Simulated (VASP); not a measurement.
## CsSnBr₃ (relaxed from the cubic-perovskite structure, space group Pm-3m): computed properties

All values below come from r2SCAN meta-GGA, VASP's PBE PAW potentials (set 64) (plane waves; VASP 6.6.1).

| Item | Result |
|---|---|
| space group | Pm-3m (221) |
| cell | a = b = c = 5.837 Å, α = β = γ = 90.00° |
| volume per atom | 39.78 Å³/atom |
| band gap (over mesh and band path) | 0.68 eV |
| smallest direct gap (over mesh and band path) | 0.68 eV |
| band-edge character | direct, R to R |
| density | 4.10 g/cm³ |

```cif
data_Br3CsSn
_chemical_formula_sum 'Cs1 Sn1 Br3'
_space_group_name_H-M_alt 'Pm-3m'
_space_group_IT_number 221
_space_group_name_Hall '-P 4 2 3'
_cell_length_a 5.83736
_cell_length_b 5.83736
_cell_length_c 5.83736
_cell_angle_alpha 90.000
_cell_angle_beta 90.000
_cell_angle_gamma 90.000
loop_
_atom_site_label
_atom_site_type_symbol
_atom_site_symmetry_multiplicity
_atom_site_Wyckoff_symbol
_atom_site_fract_x
_atom_site_fract_y
_atom_site_fract_z
_atom_site_occupancy
Cs1 Cs 1 a 0.00000 0.00000 0.00000 1
Sn1 Sn 1 b 0.50000 0.50000 0.50000 1
Br1 Br 3 c 0.00000 0.50000 0.50000 1
```

Unless said otherwise, spin-orbit coupling is left out, though it shifts the bands of the heavy elements here.

The structure was generated: CsSnBr3 was put into the cubic-perovskite type (Pm-3m), which need not be its known phase. It was relaxed first, which changed the volume by +16 %. Symmetry was kept, so distortions that lower it aren't found.
